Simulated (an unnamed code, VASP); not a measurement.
**Cross-check of HfO2 between VASP and the unnamed code**

Wanted: the spread between two codes on one cell, functional and k mesh. Of the first pair: The structure shown is the end of the unnamed-code relaxation below.

Calculated with the unnamed code; plane waves, with VASP 6.6.1 beside it; PBE.

### Step 1. Starting point

The cell holds 3 atoms: 1 Hf and 2 O. Its edges and angles: a = 3.118 Å, b = 3.118 Å, c = 28.700 Å, α = 90.0°, β = 90.0°, γ = 120.0°. Vacuum lies along c.

### Step 2. The unnamed code: relaxation, PBE

The unnamed code runs on its PAW soft_1 files.

This run makes the geometry at which the two programs are then compared.

The input, input.yaml:

```yaml
crystal:
  lattice:
    - [3.1182621236, 0.0, 0.0]
    - [-1.5591310618, 2.7004942147, 0.0]
    - [0.0, 0.0, 28.7]
  atoms:
    - { symbol: Hf, position: [0.3333333333, 0.6666666667, 0.3484320557] }
    - { symbol: O, position: [0.6666666667, 0.3333333333, 0.3890334169] }
    - { symbol: O, position: [0.6666666667, 0.3333333333, 0.3078306946] }
  periodic: [true, true, false]
kpoints:
  mp_grid: { grid: [12, 12, 1] }
hamiltonian:
  xc: pbe
  pseudopotentials: { kind: paw, paw: { folder: soft_1 } }
scf:
  occupations: { method: gaussian, width: 0.02 }
output:
  forces: true
  stress: true
  eigenvalues: true
  write_density: true
  write_potential: true
  elf: true
  volumetric_format: npy
relax:
  adjacent_minimum: "off"
  f_tol: 0.005
  max_steps: 80
  cell: { stress_2d_tol: 0.02 }
```

On the command line:

```sh
dft run input.yaml --threads 4 --pin off --max-ram 16384MiB --backend cpu --events-out ev --progress --plain --runs-dir out
```

Numbers of over 12 decimals in the logs are rounded to 6 here.

The program printed:

```text
Engine: dft, aarch64-unknown-linux-gnu
Pseudopotentials: kind: paw
Pseudopotential: Hf, paw, valence charge 26, recommended cutoff 420 eV (normal), soft_1/Hf.paw
Pseudopotential: O, paw, valence charge 6, recommended cutoff 420 eV (normal), soft_1/O.paw
Functional definition: PBE
  parameter kappa = 0.804
  parameter beta = 0.066725
  exchange = pbe_x(kappa = kappa, mu = beta*pi^2/3)
  correlation = pbe_c(beta = beta)
Crystal: 3 atoms, lattice volume = 241.678 Å³
Basis set: ecut = 420 eV, 4667 PW (Γ), exchange–correlation on 48×48×384 points (8 copies of the dense FFT grid, shifted against one another)
Bands: 23, of which v1, the nominal top of the filled ones, is band 19 counted from 1 (18 counted from 0)
Symmetry: 12 space group operations
Space group: P-6m2 (ITA 187), of the structure as read, at distance tolerance 6.2e-5 Å
k-points: 19 of 144 (time reversal used)
Non-local potential: Hf, projectors of the file, l = 0: 3, l = 1: 2, l = 2: 2, l = 3: 3
Non-local potential: O, projectors of the file, l = 0: 2, l = 1: 2, l = 2: 1
PAW form: soft (Blöchl's): semilocal exchange-correlation on the pseudo side does not see the compensation charge
PAW one-centre angular grid: Hf, 590 points (default); XC on 64 Gauss nodes
PAW one-centre angular grid: O, 110 points (default); XC on 64 Gauss nodes
Initial density: superposition of atomic densities (neutral atoms: chi_scale 0, normalization atom)
Initial wavefunctions: pseudopotential atomic-orbital guess
Functional: x = pbe(κ = 0.804, μ = 0.219515), c = pbe(β = 0.066725)
SCF iter   1: F=—  HF=-16864.225399 eV  |F-HF|=—  |Δ(HF+E_count)|=         —  Δρ=7.50e-2  dr2=1.57e1  ethr=3.10e-3  ⟨swp⟩=11.3  Hψ=2937  notcnv=0
preconditioner: auto → Resta (q_TF=auto, 2.004 Å⁻¹)  ε∞=1.7  [insulator: Δε(μ)=5.426 eV  Ē_g=17.718 eV  σ=0.020 eV  W_gap=1.00  n_scr=18 (ndim 8)  ℏωp=14.3 eV  f_vac=0.806  D(μ)=0.00/eV (n_scr^D=0)  ε∞_Penn≈1.7  vacuum switching on, ρ_ref=2.3e-2 e/Å³]
SCF iter   2: F=—  HF=-16861.514571 eV  |F-HF|=—  |Δ(HF+E_count)|=    2.71e0  Δρ=5.77e-2  dr2=6.21e0  ethr=3.10e-3  ⟨swp⟩=5.6  Hψ=1626  notcnv=0
SCF iter   3: F=—  HF=-16860.261552 eV  |F-HF|=—  |Δ(HF+E_count)|=    1.25e0  Δρ=1.23e-2  dr2=3.18e-1  ethr=3.10e-3  ⟨swp⟩=4.5  Hψ=1347  notcnv=0
SCF iter   4: F=—  HF=-16860.234607 eV  |F-HF|=—  |Δ(HF+E_count)|=   2.69e-2  Δρ=4.91e-3  dr2=7.98e-2  ethr=8.38e-4  ⟨swp⟩=4.2  Hψ=1203  notcnv=0
SCF iter   5: F=—  HF=-16860.210771 eV  |F-HF|=—  |Δ(HF+E_count)|=   2.38e-2  Δρ=1.84e-3  dr2=1.42e-2  ethr=2.10e-4  ⟨swp⟩=3.4  Hψ=1096  notcnv=0
SCF iter   6: F=—  HF=-16860.207826 eV  |F-HF|=—  |Δ(HF+E_count)|=   2.95e-3  Δρ=4.18e-4  dr2=3.96e-4  ethr=3.74e-5  ⟨swp⟩=3.3  Hψ=937  notcnv=0
SCF iter   7: F=—  HF=-16860.207756 eV  |F-HF|=—  |Δ(HF+E_count)|=   6.99e-5  Δρ=1.39e-4  dr2=4.18e-5  ethr=1.04e-6  ⟨swp⟩=3.5  Hψ=1039  notcnv=0
SCF iter   8: F=—  HF=-16860.207751 eV  |F-HF|=—  |Δ(HF+E_count)|=   5.01e-6  Δρ=3.20e-5  dr2=3.10e-6  ethr=1.10e-7  ⟨swp⟩=3.4  Hψ=1005  notcnv=0
iter 9 did not close the SCF: its close was put off until two iterations running show no level that it waits for move by more than its bar (scf_convergence_deferred on its scf_iter line)
SCF iter   9: F=-16860.207750 eV  HF=-16860.207750 eV  |F-HF|=3.93e-8  |Δ(HF+E_count)|=   5.23e-7  Δρ=5.81e-6  dr2=6.81e-8  ethr=2.63e-10  ⟨swp⟩=17.7  Hψ=5931  notcnv=0
SCF iter  10: F=-16860.207750 eV  HF=-16860.207750 eV  |F-HF|=1.37e-9  |Δ(HF+E_count)|=   1.18e-8  Δρ=1.17e-6  dr2=2.11e-9  ethr=1.79e-10  ⟨swp⟩=10.5  Hψ=3878  notcnv=0
SCF 1 converged in 10 iterations: F = -16860.207750 eV  dr2 = 2.11e-9
  greatest PAW one-centre occupation: 0.999 electrons in one spin orbital (limit 2), on the Hf atom at site 0 (counted from 0), in its partial waves of l = 0
relax step   1: F+E_penalty+E_count = -16860.20775008 eV  Δ(F+E_penalty+E_count) = +0.000e0 eV  max|allowed force component| = 3.822e-4 eV/Å  Δτ_max = 0.0000 Å  P = -0.007 N/m  Ω = 241.678 Å³  fix = [c, alpha, beta]  reactions: c -0.000 N/m  (10 SCF iters, dr2 threshold 1.00e-7 eV, accepted)
Initial density: handed on by an earlier stage of this run
Initial wavefunctions: pseudopotential atomic-orbital guess (no wavefunctions were taken with the density)
iter 1 solved again at ethr=1.59e-7 eV; its pass at ethr=3.10e-3 eV (dr2=6.06e-5 eV) is discarded
SCF iter   1: F=—  HF=-16860.207765 eV  |F-HF|=—  |Δ(HF+E_count)|=         —  Δρ=1.78e-6  dr2=8.48e-9  ethr=1.59e-7  ⟨swp⟩=5.9  Hψ=5297  notcnv=0
eigensolver tolerance schedule: the retry pair's looser diagonalisation over-reported the residual by 7140.55 of it (diagonalisation noise at 0.58 of the residual, at the tolerance the schedule requests for it); recorded, not acted on — ethr = c·dr2/N_el stays at c = 1.0e-1
preconditioner: auto → Resta (q_TF=auto, 2.004 Å⁻¹)  ε∞=1.7  [insulator: Δε(μ)=2.040 eV  Ē_g=17.487 eV  σ=0.020 eV  W_gap=1.00  n_scr=18 (ndim 8)  ℏωp=14.3 eV  f_vac=0.821  D(μ)=0.00/eV (n_scr^D=0)  ε∞_Penn≈1.7  vacuum switching on, ρ_ref=2.2e-2 e/Å³]
SCF iter   2: F=—  HF=-16860.207750 eV  |F-HF|=—  |Δ(HF+E_count)|=   1.53e-5  Δρ=1.42e-6  dr2=7.99e-9  ethr=2.23e-11  ⟨swp⟩=6.5  Hψ=1930  notcnv=0
SCF iter   3: F=—  HF=-16860.207750 eV  |F-HF|=—  |Δ(HF+E_count)|=   1.65e-9  Δρ=5.35e-7  dr2=6.09e-10  ethr=2.10e-11  ⟨swp⟩=2.9  Hψ=689  notcnv=0
SCF iter   4: F=—  HF=-16860.207750 eV  |F-HF|=—  |Δ(HF+E_count)|=  6.18e-11  Δρ=2.58e-7  dr2=1.09e-10  ethr=1.60e-12  ⟨swp⟩=3.4  Hψ=990  notcnv=0
SCF iter   5: F=—  HF=-16860.207750 eV  |F-HF|=—  |Δ(HF+E_count)|=  3.27e-11  Δρ=5.10e-8  dr2=4.97e-12  ethr=1.00e-12  ⟨swp⟩=2.8  Hψ=791  notcnv=0
SCF iter   6: F=—  HF=-16860.207750 eV  |F-HF|=—  |Δ(HF+E_count)|=  3.64e-12  Δρ=4.64e-8  dr2=6.17e-12  ethr=1.00e-12  ⟨swp⟩=11.7  Hψ=3387  notcnv=0
SCF iter   7: F=-16860.207750 eV  HF=-16860.207750 eV  |F-HF|=1.46e-11  |Δ(HF+E_count)|=  3.64e-12  Δρ=6.84e-9  dr2=4.80e-14  ethr=1.00e-12  ⟨swp⟩=7.7  Hψ=2620  notcnv=0
SCF 2 converged in 7 iterations: F = -16860.207750 eV  dr2 = 4.80e-14
relax step   2: F+E_penalty+E_count = -16860.20775008 eV  Δ(F+E_penalty+E_count) = -8.185e-10 eV  max|allowed force component| = 3.984e-4 eV/Å  Δτ_max = 0.0000 Å  P = -0.007 N/m  Ω = 241.678 Å³  fix = [c, alpha, beta]  reactions: c -0.000 N/m  stress off target by 7.23e-3 N/m on what of the cell is left free  SCF on the basis re-selected at this cell (its energy is not comparable with the rows above)  (7 SCF iters)
basis re-selected at this cell: Δ(F+E_penalty+E_count) = -8.185e-10 eV, ΔP = -0.000 N/m vs the last step (what re-selecting the basis moved, of the pressure what is left beyond the Pulay correction that the steps carried, after the strain that the cell walked since its last selection, with what the two solves' SCF thresholds leave and, on support functions, any second-order correction that the steps lacked; it is no  [...]
SCF converged after 7 iterations
Free energy (F): -16860.207750 eV
Harris-Foulkes:  -16860.207750 eV  (|F-HF|=1.46e-11)
Internal energy: -16860.207750 eV  (E = F + TS)
E sigma→0 (E₀):  -16860.207750 eV
Fermi energy:    -7.134852 eV
--- Per-component energies (eV) ---
  E_band       = -859.319117
  E_kinetic    = 741.533690
  E_local      = -104140.608204  (includes V_loc(G=0)·N_el)
  E_nonlocal   = 167.173013
  E_hartree    = 51478.744886
  E_xc         = -409.145180
  E_vxc        = -436.699775  (∫ρ·V_xc dr)
  E_paw        = -8023.977963  (= ΣΔE_a)
  E_vpaw       = -148.209256  (= ΣTr[D̂ρ^β])
  E_aug_tail   = 0.001611  (compensation charges beyond the density's cutoff)
  E_ewald      = 43326.070398
  E_smearing   = -0.000000  (= −TS)
  E_closure    = -0.000000  (closes the sum)
  Σ components = -16860.207750   (vs F -16860.207750, Δ=0.00e0)
--- Forces (eV/Å), atoms counted from 1 ---
  atom   1  Hf     0.00000000    -0.00000000    -0.00000000
  atom   2  O      0.00000000    -0.00000000    -0.00039843
  atom   3  O      0.00000000    -0.00000000     0.00039843
  max |Σ_I F_I| component: 9.78e-16 eV/Å
--- 2D stress c σ (N/m, compression-positive) ---
       -0.007227       0.000000       0.000000
       -0.000000      -0.007227      -0.000000
        0.000000       0.000000       0.000000
  P = ½ c Tr σ = -0.0072 N/m
--- Band table (eV; the first three rows and the last of 19) ---
  k-point 0: bands = [... 15 lower, -11.2414, -9.8723, -9.8723, -8.3539, -4.5598, -2.8514, -2.0601, -2.0601]
  k-point 1: bands = [... 15 lower, -11.1391, -9.9765, -9.9622, -8.2964, -4.4352, -2.9964, -2.0217, -1.7624]
  k-point 2: bands = [... 15 lower, -10.8602, -10.2227, -10.1944, -8.2079, -4.7639, -2.3558, -2.0065, -1.8906]
  k-point 18: bands = [... 15 lower, -10.9306, -10.7476, -9.6122, -8.3903, -6.0432, -3.1789, -0.6056, 0.5030]
--- Relaxed structure (1 steps of the walk, 1 accepted, 1 SCFs on fresh bases) ---
  F+E_penalty+E_count = -16860.20775008 eV   max|allowed force component| = 3.984e-4 eV/Å   (the final SCF, on the basis selected at the relaxed cell)
  cell:  # Å, volume = 241.6784 Å³
    - [3.118262, 0.0, 0.0]
    - [-1.559131, 2.700494, 0.0]
    - [0.0, 0.0, 28.7]
  atoms:
    - { symbol: Hf, position: [0.333333, 0.666667, 0.348432] }
    - { symbol: O, position: [0.666667, 0.333333, 0.389033] }
    - { symbol: O, position: [0.666667, 0.333333, 0.307831] }
```

It took 7.6 s on 4 threads of Arm Neoverse V2, shared host; peak memory 0.55 GiB.

### Step 3. VASP: single point, PBE, relaxed cell, pair 1

The same cell, functional, mesh and smearing now go to VASP, with its own data sets.

Lines of VASP's logs that name or quote its potential files are left out.

The input, INCAR:

```
SYSTEM = HfO2
PREC = Accurate
ENCUT = 520
EDIFF = 1E-06
NELM = 120
ISMEAR = 0
SIGMA = 0.02
LREAL = .FALSE.
ALGO = Normal
GGA = PE
NBANDS = 17
LASPH = .TRUE.
LORBIT = 11
LWAVE = .FALSE.
LCHARG = .FALSE.
ISIF = 2
LDIPOL = .TRUE.
IDIPOL = 3
DIPOL = 0.5 0.5 0.348
LVHAR = .TRUE.
GGA_COMPAT = .FALSE.
EFERMI = MIDGAP
NELMDL = -8
KPAR = 2
```

The input, POSCAR:

```
HfO2
1.0
    3.1182621236      0.0000000000      0.0000000000
   -1.5591310618      2.7004942147      0.0000000000
    0.0000000000      0.0000000000     28.7000000000
Hf O
1 2
Direct
    0.3333333333      0.6666666667      0.3484320557
    0.6666666667      0.3333333333      0.3890334169
    0.6666666667      0.3333333333      0.3078306946
```

The input, KPOINTS:

```
Automatic mesh
0
Gamma
12 12 1
0 0 0
```

Potentials, in the order of the species: Hf_pv and O (PBE family, release 64).

On the command line:

```sh
mpirun -np 2 vasp_std
```

The program printed:

```text
[banner, memory and clock lines left out]
running    2 mpi-ranks, on    1 nodes
 distrk:  each k-point on    1 cores,    2 groups
 distr:  one band on    1 cores,    1 groups

 POSCAR found type information on POSCAR HfO
 POSCAR found :  2 types and       3 ions
 LDA part: xc-table for (Slater+PW92), standard interpolation
 POSCAR, INCAR and KPOINTS ok, starting setup
 FFT: planning ... GRIDC
 FFT: planning ... GRID_SOFT
 FFT: planning ... GRID
 WAVECAR not read
 entering main loop
       N       E                     dE             d eps       ncg     rms          rms(c)
DAV:   1     0.149012154567E+03    0.14901E+03   -0.10247E+04   798   0.959E+02
DAV:   2    -0.128817919438E+02   -0.16189E+03   -0.15580E+03   899   0.220E+02
DAV:   3    -0.333538388285E+02   -0.20472E+02   -0.20414E+02   775   0.813E+01
DAV:   4    -0.337100982636E+02   -0.35626E+00   -0.35501E+00  1017   0.117E+01
DAV:   5    -0.337132574308E+02   -0.31592E-02   -0.31562E-02   831   0.107E+00
DAV:   6    -0.337133247106E+02   -0.67280E-04   -0.67255E-04   976   0.154E-01
DAV:   7    -0.337133265833E+02   -0.18728E-05   -0.18725E-05   883   0.238E-02
DAV:   8    -0.337133266561E+02   -0.72734E-07   -0.72705E-07   874   0.467E-03    0.491E+01
DAV:   9    -0.284202654739E+02    0.52931E+01   -0.26406E+01   717   0.350E+01    0.465E+01
DAV:  10    -0.281926488002E+02    0.22762E+00   -0.16451E+00   743   0.938E+00    0.324E+01
DAV:  11    -0.281597211297E+02    0.32928E-01   -0.34800E-01   828   0.525E+00    0.793E+00
DAV:  12    -0.281402201003E+02    0.19501E-01   -0.42935E-02   732   0.163E+00    0.137E+00
DAV:  13    -0.281402167884E+02    0.33118E-05   -0.36282E-03   937   0.426E-01    0.523E-01
DAV:  14    -0.281402013397E+02    0.15449E-04   -0.11774E-04   907   0.792E-02    0.227E-01
[...]
DAV:  18    -0.281403984387E+02   -0.72294E-04   -0.14441E-05   825   0.154E-02    0.115E-02
DAV:  19    -0.281404375856E+02   -0.39147E-04   -0.30799E-06   850   0.720E-03    0.297E-03
DAV:  20    -0.281404654960E+02   -0.27910E-04   -0.68293E-07   770   0.327E-03    0.208E-03
DAV:  21    -0.281404912137E+02   -0.25718E-04   -0.10390E-06   631   0.308E-03    0.856E-04
DAV:  22    -0.281405001800E+02   -0.89663E-05   -0.35379E-07   728   0.162E-03    0.453E-04
DAV:  23    -0.281405041708E+02   -0.39908E-05   -0.12879E-07   689   0.928E-04    0.313E-04
DAV:  24    -0.281405058941E+02   -0.17233E-05   -0.31216E-08   606   0.512E-04    0.764E-05
DAV:  25    -0.281405067226E+02   -0.82856E-06   -0.12927E-08   580   0.343E-04
   1 F= -.28140507E+02 E0= -.28140507E+02  d E =0.000000E+00
```

Parts of OUTCAR (step 3):

```text
ion  position               nearest neighbor table
   1  0.333  0.667  0.348-   3 2.14   3 2.14   3 2.14   2 2.14   2 2.14   2 2.14
   2  0.667  0.333  0.389-   1 2.14   1 2.14   1 2.14
   3  0.667  0.333  0.308-   1 2.14   1 2.14   1 2.14

  LATTYP: Found a hexagonal cell.
 ALAT       =     3.1182621236
 C/A-ratio  =     9.2038445975

 Subroutine GETGRP returns: Found 12 space group operations
 (whereof  6 operations were pure point group operations)

The static configuration has the point symmetry C_3v.
 The point group associated with its full space group is D_3h.

 Found     19 irreducible k-points:

   k-points           NKPTS =     19   k-points in BZ     NKDIM =     19   number of bands    NBANDS=     17

   dimension x,y,z NGX =    24 NGY =   24 NGZ =  216
   dimension x,y,z NGXF=    48 NGYF=   48 NGZF=  432

   ENCUT  =  520.0 eV  38.22 Ry    6.18 a.u.   5.80  5.80 53.36*2*pi/ulx,y,z

   NELECT =      22.0000    total number of electrons

 k-points in reciprocal lattice and weights: Automatic mesh
   0.00000000  0.00000000  0.00000000       0.007
   0.08333333 -0.00000000  0.00000000       0.042
   0.16666667  0.00000000  0.00000000       0.042
   0.25000000 -0.00000000  0.00000000       0.042
   0.33333333 -0.00000000  0.00000000       0.042
   0.41666667 -0.00000000  0.00000000       0.042
   0.50000000 -0.00000000  0.00000000       0.021
   0.08333333  0.08333333  0.00000000       0.042
   0.16666667  0.08333333  0.00000000       0.083
[...]
0.33333333  0.25000000  0.00000000       0.083
   0.33333333  0.33333333  0.00000000       0.014

 dipolmoment           0.000000      0.000000      0.000002 electrons x Angstroem

 average (electrostatic) potential at core
       1 -48.0926       2 -80.2852       3 -80.2852

 E-fermi :  -5.5133

 k-point     1 :       0.0000    0.0000    0.0000
  band No.  band energies     occupation
    ...
      7      -9.6109      2.00000
      8      -9.6109      2.00000
      9      -8.2883      2.00000
     10      -8.2883      2.00000
     11      -6.7269      2.00000
     12      -3.0048      0.00000
     13      -1.2264      0.00000
     14      -0.4486      0.00000
     15      -0.4486      0.00000
     16       0.2042      0.00000
    ...

 k-point     2 :       0.0833   -0.0000    0.0000
  band No.  band energies     occupation
    ...
      7      -9.8054      2.00000
      8      -9.5110      2.00000
      9      -8.3895      2.00000
     10      -8.3752      2.00000
     11      -6.6681      2.00000
     12      -2.8655      0.00000
     13      -1.3780      0.00000
     14      -0.4119      0.00000
     15      -0.1504      0.00000
     16      -0.0881      0.00000
    ...

 k-point     3 :       0.1667    0.0000    0.0000
  band No.  band energies     occupation
    ...
      7     -10.1370      2.00000
      8      -9.2375      2.00000
      9      -8.6276      2.00000
     10      -8.5991      2.00000
     11      -6.5759      2.00000
     12      -3.1663      0.00000
     13      -0.7436      0.00000
     14      -0.3992      0.00000
     15      -0.2853      0.00000
     16       0.2450      0.00000
    ...

  Total       -0.5199008     -0.5199008     -0.4104650      0.0000000      0.0000000     -0.0000000
  in kB       -3.4466189     -3.4466189     -2.7211276      0.0000000      0.0000000     -0.0000000
  external PRESSURE =      -3.2047885 kB  Pullay stress =       0.0000000 kB

  energy-cutoff  :      520.00
  volume of cell :      241.68
      direct lattice vectors                 reciprocal lattice vectors
     3.118262124  0.000000000  0.000000000     0.320691449  0.185151295  0.000000000
    -1.559131062  2.700494215  0.000000000     0.000000000  0.370302589  0.000000000
     0.000000000  0.000000000 28.700000000     0.000000000  0.000000000  0.034843206

 POSITION                                       TOTAL-FORCE (eV/Angst)
 -----------------------------------------------------------------------------------
     -0.00000      1.80033     10.00000         0.000000     -0.000000     -0.000000
      1.55913      0.90016     11.16526        -0.000000      0.000000     -0.154483
      1.55913      0.90016      8.83474        -0.000000      0.000000      0.154483
 -----------------------------------------------------------------------------------
    total drift:                               -0.000000      0.000000      0.000049

  FREE ENERGIE OF THE ION-ELECTRON SYSTEM (eV)
  ---------------------------------------------------
  free  energy   TOTEN  =       -28.1405067226 eV

  energy  without entropy=      -28.1405067226  energy(sigma->0) =      -28.14050672

 vacuum level on the upper side and lower side of the slab         1.664         1.664

 total charge
# of ion       s       p       d       tot
------------------------------------------
    1        0.321   6.598   1.557   8.476
    2        1.570   3.448   0.000   5.018
    3        1.570   3.448   0.000   5.018
--------------------------------------------------
tot          3.461  13.494   1.557  18.511

[... 3 further parts left out ...]
```

The run ends at a pressure of -0.32 GPa, with forces up to 0.15 eV/Å.

### Step 4. Differences

Known differences besides the potentials themselves: the unnamed code cuts the interaction across the vacuum, VASP repeats the sheet with a dipole correction (LDIPOL); the data sets hold 38 valence electrons in the unnamed code (on its PAW soft_1 files) and 22 in VASP; the cutoff is 420 eV in the unnamed code and 520 eV in VASP. Total energies have different zeros and are not compared.

Both answers:

```
              quantity  unnamed  VASP  difference
gap on the k mesh (eV)   2.040  2.004      +0.036
```

Forces (eV/Å; atoms numbered as in POSCAR):

```
atom      unnamed x, y, z          VASP x, y, z
 Hf1  0.000, 0.000, 0.000   0.000, 0.000, 0.000
  O2  0.000, 0.000, 0.000  0.000, 0.000, -0.154
  O3  0.000, 0.000, 0.000   0.000, 0.000, 0.154
```

The forces differ by 73 meV/Å r.m.s., where the r.m.s. force is 0.000 eV/Å in the unnamed code and 0.073 eV/Å in VASP: the atoms lie near their places of rest in the unnamed code, so a percentage would say little (all taken over all components). A gap on the mesh is an upper bound, since the band edges may lie between its points; neither run holds spin-orbit coupling, which can move the band edges of a compound of Hf. Where the cell holds vacuum, a pressure given here is an average over it and none of the material.

(Continued in part 2 of 2.)

[Lines on the potential files, build, host, timing and source positions are cut from VASP's logs without a mark.]

[Logs are printed without paths, hosts, clocks, repeated set-up lines and the standing remarks that a program may print on its own settings, such as how far it seeks lower states.]

[Hosts, paths, dates, database ids (printed as entryN), source tags and the programs' standing remarks are cut or masked in the printed files.]

[VASP runs that did not converge can be left out without a line of their own.]
